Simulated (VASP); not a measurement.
# LiMg (Pm-3m) in VASP: a series of runs, part 3 of 3

VASP 6.6.1. The steps go on from the part before.

## Step 5: Electric field gradients, PBEsol (19.92 Å³/atom)

This run uses another cell than the first one, of 19.92 Å³/atom.

INCAR reads:

```
PREC = Accurate
ENCUT = 520
EDIFF = 1E-8
ISMEAR = -1
SIGMA = 0.05
LREAL = F
LASPH = T
NELM = 60
ALGO = Normal
ISIF = 2
LWAVE = F
LCHARG = F
GGA = PS
LEFG = T
NBANDS = 10
```

KPOINTS reads:

```
Automatic mesh
0
Gamma
  11 11 11
```

POSCAR reads:

```
LiMg
1.0
    3.4153260000      0.0000000000      0.0000000000
    0.0000000000      3.4153260000      0.0000000000
    0.0000000000      0.0000000000      3.4153260000
Li Mg
1 1
Direct
    0.0000000000      0.0000000000      0.0000000000
    0.5000000000      0.5000000000      0.5000000000
```

Potentials or basis: VASP PAW PBE potentials, release 64 (Li_sv, Mg).

Run with:

```sh
$ cat potpaw_PBE.64/Li_sv/POTCAR potpaw_PBE.64/Mg/POTCAR > POTCAR
$ mpirun -np 1 vasp_std > vasp.out
```

OUTCAR:

```text
PREC = Accurate
   ENCUT = 520
   EDIFF = 1E-8
   ISMEAR = -1
   LREAL = F
   LASPH = T
   NELM = 60
   ISIF = 2
   GGA = PS

 ion  position               nearest neighbor table
   1  0.000  0.000  0.000-   2 2.96   2 2.96   2 2.96   2 2.96   2 2.96   2 2.96   2 2.96   2 2.96

   2  0.500  0.500  0.500-   1 2.96   1 2.96   1 2.96   1 2.96   1 2.96   1 2.96   1 2.96   1 2.96

  LATTYP: Found a simple cubic cell.
 ALAT       =     3.4153260000

  Lattice vectors:

 A1 = (   3.4153260000,   0.0000000000,   0.0000000000)
 A2 = (   0.0000000000,   3.4153260000,   0.0000000000)
 A3 = (   0.0000000000,   0.0000000000,   3.4153260000)

Analysis of symmetry for initial positions (statically):
=====================================================================
 Subroutine PRICEL returns:
 Original cell was already a primitive cell.

 Routine SETGRP: Setting up the symmetry group for a
 simple cubic supercell.

 Subroutine GETGRP returns: Found 48 space group operations
 (whereof 48 operations were pure point group operations)
 out of a pool of 48 trial point group operations.

The static configuration has the point symmetry O_h .

Analysis of symmetry for dynamics (positions and initial velocities):
=====================================================================
 Subroutine PRICEL returns:
 Original cell was already a primitive cell.

 Routine SETGRP: Setting up the symmetry group for a
 simple cubic supercell.

 Subroutine GETGRP returns: Found 48 space group operations
 (whereof 48 operations were pure point group operations)
 out of a pool of 48 trial point group operations.

The dynamic configuration has the point symmetry O_h .

 Subroutine INISYM returns: Found 48 space group operations
 (whereof 48 operations are pure point group operations),
 and found     1 'primitive' translations

----------------------------------------------------------------------------------------

                                     Primitive cell

  volume of cell :      39.8379

  direct lattice vectors                    reciprocal lattice vectors
     3.415326000  0.000000000  0.000000000     0.292797818  0.000000000  0.000000000
     0.000000000  3.415326000  0.000000000     0.000000000  0.292797818  0.000000000
     0.000000000  0.000000000  3.415326000     0.000000000  0.000000000  0.292797818

  length of vectors
     3.415326000  3.415326000  3.415326000     0.292797818  0.292797818  0.292797818

  position of ions in fractional coordinates (direct lattice)
     0.000000000  0.000000000  0.000000000
     0.500000000  0.500000000  0.500000000

  ion indices of the primitive-cell ions
   primitive index   ion index
                 1           1
                 2           2

----------------------------------------------------------------------------------------

 KPOINTS: Automatic mesh

Automatic generation of k-mesh.
 Grid dimensions read from file:
 generate k-points for:   11   11   11

 Generating k-lattice:

  Cartesian coordinates                     Fractional coordinates (reciprocal lattice)
     0.026617983  0.000000000  0.000000000     0.090909091  0.000000000  0.000000000
[... 79 lines left out ...]
     AMIX_MAG =   1.60;   BMIX_MAG =  1.00
  volume/ion in A,a.u.               =      19.92       134.42
  Fermi-wavevector in a.u.,A,eV,Ry     =   0.819658  1.548929  9.140927  0.671839
  Thomas-Fermi vector in A             =   1.930502
   LORBIT       =      0    0 simple, 1 ext, 2 COOP (PROOUT), +10 PAW based schemes
   GGA     = PS    functional components
   LHFCALC =     F    Hartree Fock is set to
   AEXX    =    0.0000 exact exchange contribution
   IVDW    =     0    specifies the selected vdW correction
   LEPSILON=     F    determine dielectric tensor
   LRPA    =     F    only Hartree local field effects (RPA)
 non-spin polarized calculation
  energy-cutoff  :      520.00
  volume of cell :       39.84
 maximum number of plane-waves:      1086
 NGX is ok and might be reduce to    28
   NGX = 13   NGY = 13   NGZ = 13

 number of electron       4.9999996 magnetization

 Free energy of the ion-electron system (eV)
  ---------------------------------------------------
  ext. energy  EPLUGINS =         0.00000000
  ---------------------------------------------------
  free energy    TOTEN  =        -3.81812914 eV

  energy without entropy =       -3.81100637  energy(sigma->0) =       -3.81456775

 E-fermi :   1.7762     XC(G=0):  -8.1035

 val. band max:        1.7273653803   @ k =   0.3636   0.2727   0.0909
 cond. band min:       1.7995265680   @ k =   0.3636   0.3636   0.0909
 fundamental gap:      0.0721611877
 Fermi energy:         1.7761781352

 k-point     1 :       0.0000    0.0000    0.0000
  band No.  band energies     occupation
      1     -43.6361      2.00000
      2      -3.7583      2.00000
      3       6.9385      0.00000
      4       6.9385      0.00000
      5       6.9385      0.00000
      6       7.7385      0.00000
      7       7.7385      0.00000
      8      13.5376      0.00000
      9      17.8535      0.00000
     10      17.8535      0.00000
[... 287 lines left out ...]
 k-point    24 :       0.2727    0.0909    0.0909
  band No.  band energies     occupation
      1     -43.6348      2.00000
      2      -2.7423      2.00000
      3       2.5006      0.00000
      4       6.1867      0.00000
      5       7.3545      0.00000
      6      10.4268      0.00000
      7      12.0339      0.00000
      8      12.0971      0.00000
      9      12.8682      0.00000
     10      15.3765      0.00000

 [... further k-points ...]

------------------------ aborting loop because EDIFF is reached ----------------------------------------

  FORCE on cell =-STRESS in cart. coord.  units (eV):
  Direction    XX          YY          ZZ          XY          YZ          ZX
  --------------------------------------------------------------------------------------
  -------------------------------------------------------------------------------------
  Total       -0.0178759     -0.0178759     -0.0178759     -0.0000000     -0.0000000      0.0000000
  in kB       -0.7189233     -0.7189233     -0.7189233     -0.0000000     -0.0000000      0.0000000
  external PRESSURE =      -0.7189233 kB  Pullay stress =       0.0000000 kB

 VOLUME and BASIS-vectors are now :
 -----------------------------------------------------------------------------
  energy-cutoff  :      520.00
  volume of cell :       39.84
      direct lattice vectors                 reciprocal lattice vectors
     3.415326000  0.000000000  0.000000000     0.292797818  0.000000000  0.000000000
     0.000000000  3.415326000  0.000000000     0.000000000  0.292797818  0.000000000
     0.000000000  0.000000000  3.415326000     0.000000000  0.000000000  0.292797818

 POSITION                                       TOTAL-FORCE (eV/Angst)
 -----------------------------------------------------------------------------------
      0.00000      0.00000      0.00000         0.000000      0.000000      0.000000
      1.70766      1.70766      1.70766         0.000000      0.000000      0.000000
 -----------------------------------------------------------------------------------
    total drift:                               -0.000000     -0.000000     -0.000000

  FREE ENERGIE OF THE ION-ELECTRON SYSTEM (eV)
  ---------------------------------------------------
  free  energy   TOTEN  =        -3.8181291371 eV

  energy  without entropy=       -3.8110063681  energy(sigma->0) =       -3.81456775

 Electric field gradients (V/A^2)
---------------------------------------------------------------------
 ion       V_xx      V_yy      V_zz      V_xy      V_xz      V_yz
---------------------------------------------------------------------
   1      -0.000    -0.000    -0.000    -0.000    -0.000    -0.000
   2       0.000     0.000    -0.000     0.000     0.000    -0.000
---------------------------------------------------------------------

 Electric field gradients after diagonalization (V/A^2)
 (convention: |V_zz| > |V_xx| > |V_yy|)
----------------------------------------------------------------------
 ion       V_xx      V_yy      V_zz     asymmetry (V_yy - V_xx)/ V_zz
----------------------------------------------------------------------
   1      -0.000    -0.000    -0.000      -0.011
   2      -0.000     0.000     0.000       0.570
----------------------------------------------------------------------

           NMR quadrupolar parameters

 Cq : quadrupolar parameter    Cq=e*Q*V_zz/h
 eta: asymmetry parameters     (V_yy - V_xx)/ V_zz
 Q  : nuclear electric quadrupole moment in mb (millibarn)
----------------------------------------------------------------------
 ion       Cq(MHz)       eta       Q (mb)
----------------------------------------------------------------------
   1      -0.000      -0.011       1.000
   2       0.000       0.570       1.000
----------------------------------------------------------------------
```

OSZICAR:

```text
N       E                     dE             d eps       ncg     rms          rms(c)
DAV:   1     0.211752008053E+01    0.21175E+01   -0.13686E+03  1120   0.383E+02
DAV:   2    -0.362749253123E+01   -0.57450E+01   -0.55126E+01  1402   0.600E+01
DAV:   3    -0.386687302052E+01   -0.23938E+00   -0.23436E+00  1560   0.844E+00
DAV:   4    -0.387340850709E+01   -0.65355E-02   -0.65301E-02  1442   0.139E+00
DAV:   5    -0.387358964167E+01   -0.18113E-03   -0.18113E-03  1540   0.191E-01    0.927E-01
DAV:   6    -0.384062234789E+01    0.32967E-01   -0.93784E-03  1350   0.300E-01    0.579E-01
DAV:   7    -0.381807244283E+01    0.22550E-01   -0.28317E-02  1358   0.508E-01    0.385E-02
DAV:   8    -0.381812985864E+01   -0.57416E-04   -0.80240E-04  1282   0.143E-01    0.122E-02
DAV:   9    -0.381813006780E+01   -0.20916E-06   -0.91962E-06  1662   0.178E-02    0.403E-03
DAV:  10    -0.381812926000E+01    0.80780E-06   -0.59448E-07  1576   0.453E-03    0.768E-04
DAV:  11    -0.381812916572E+01    0.94283E-07   -0.66449E-08  1540   0.168E-03    0.467E-04
DAV:  12    -0.381812913678E+01    0.28941E-07   -0.11259E-08  1344   0.541E-04    0.852E-05
DAV:  13    -0.381812913710E+01   -0.32242E-09   -0.42693E-10   728   0.136E-04
   1 F= -.38181291E+01 E0= -.38145678E+01  d E =-.712277E-02
```

stdout:

```text
POSCAR found type information on POSCAR LiMg
 POSCAR found :  2 types and       2 ions
 scaLAPACK will be used
 -----------------------------------------------------------------------------
|                                                                             |
|                                                                             |
|     You enforced a specific xc type in the INCAR file but a different       |
|     I HOPE YOU KNOW WHAT YOU ARE DOING!                                     |
|                                                                             |
 -----------------------------------------------------------------------------

 LDA part: xc-table for (Slater+PW92), standard interpolation
 POSCAR, INCAR and KPOINTS ok, starting setup
 FFT: planning ... GRIDC
 FFT: planning ... GRID_SOFT
 FFT: planning ... GRID
 WAVECAR not read
 entering main loop
ion   1

ion   2
```

Run time: 19 s. Hardware: 1 thread of Intel Xeon 8259CL, shared host; peak memory 0.17 GiB.

Results:

| Item | Value |
| --- | --- |
| Free energy | -3.8181 eV |
| Band gap on the k mesh | zero (an odd number of electrons rules out a gap without spin polarisation) |
| Largest electric field gradient by atom | zero within the noise of the run |

Levels at points of the mesh, in eV from the Fermi level:
```csv
k point,band 1,band 2,band 3,band 4,band 5
"(0.00, 0.00, 0.00)",-45.41,-5.53,5.16,5.16,5.16
```

Caveat: the cutoff is under 1.25 times the usual one of these potentials, so pressure, stress and relaxed cells hold a basis-set (Pulay) error; the PAW data sets were made with another functional, which shifts forces and pressure a little.

## Step 6: The runs side by side

```tsv
cell	gap on the mesh (eV)
a = 2.516 Å, 2 atoms	none
a = 2.881 Å, 2 atoms	none
a = 3.032 Å, 2 atoms	none
a = 3.415 Å, 2 atoms	none
```

Alike in all rows: task electric field gradients; level PBEsol; potentials or basis VASP PAW PBE potentials, release 64 (Li_sv, Mg); no spin polarisation; k mesh 11 × 11 × 11; cutoff (eV) 520; smearing fermi-dirac 0.05 eV.

Caveats: the cutoff is under 1.25 times the usual one of these potentials, so pressure, stress and relaxed cells hold a basis-set (Pulay) error; the PAW data sets were made with another functional, which shifts forces and pressure a little.

Total energies depend on the potentials used, so only differences within one code and one set of settings carry meaning.
